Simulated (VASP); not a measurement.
VASP runs on Na3Bi (space group P6_3/mmc) share one base input (LDA (Ceperley-Alder, Perdew-Zunger), plane waves, VASP's LDA PAW potentials (set 64)) and change the settings named in each case.

### INCAR
```
ALGO=Normal
EDIFF=1E-6
ENCUT=300
ISIF=2
ISMEAR=-1
LASPH=.TRUE.
LCHARG=.FALSE.
LMAXMIX=4
LREAL=.FALSE.
LWAVE=.FALSE.
NELM=100
PREC=Accurate
SIGMA=0.05
SYSTEM=Na3Bi
```

POSCAR:
```
Na3Bi
1
    5.4200400000     0.0000000000     0.0000000000
   -2.7100200000     4.6938920000     0.0000000000
    0.0000000000     0.0000000000     9.6533600000
Na Bi
6 2
Direct
  0.3333330000   0.6666670000   0.9172900000
  0.6666670000   0.3333330000   0.0827100000
  0.6666670000   0.3333330000   0.4172900000
  0.3333330000   0.6666670000   0.5827100000
  0.0000000000   0.0000000000   0.2500000000
  0.0000000000   0.0000000000   0.7500000000
  0.6666670000   0.3333330000   0.7500000000
  0.3333330000   0.6666670000   0.2500000000
```

File KPOINTS:
```
kpoints
0
G
 5 5 3
```

POTCAR, in this order: Na_pv Bi_d (LDA.64 set). Program: vasp_std.

Question: The input is changed, and against the base run the energy per atom (σ→0) goes up by 0.005 eV/atom; the pressure goes up by 0.04 GPa. Which change was made?
A. GGA = PS, POTCAR Na_pv Bi_d (PBE.64 set)
B. KPOINTS 4×4×2 Γ-centred mesh
C. GGA_COMPAT = .FALSE., LNONCOLLINEAR = .TRUE., LSORBIT = .TRUE., MAGMOM = 0.0 0.0 0.0 0.0 0.0 0.0 0.0 0.0 0.0 0.0 0.0 0.0 0.0 0.0 0.0 0.0 0.0 0.0 0.0 0.0 0.0 0.0 0.0 0.0, program vasp_ncl

Answer: B, KPOINTS 4×4×2 Γ-centred mesh

At this cut-off the stress carries a Pulay error, which pulls relaxed volumes low.

The structure comes from a computed database's Na3Bi entry (P6_3/mmc); how it stands against other phases isn't given here. The cell was not relaxed at this level.
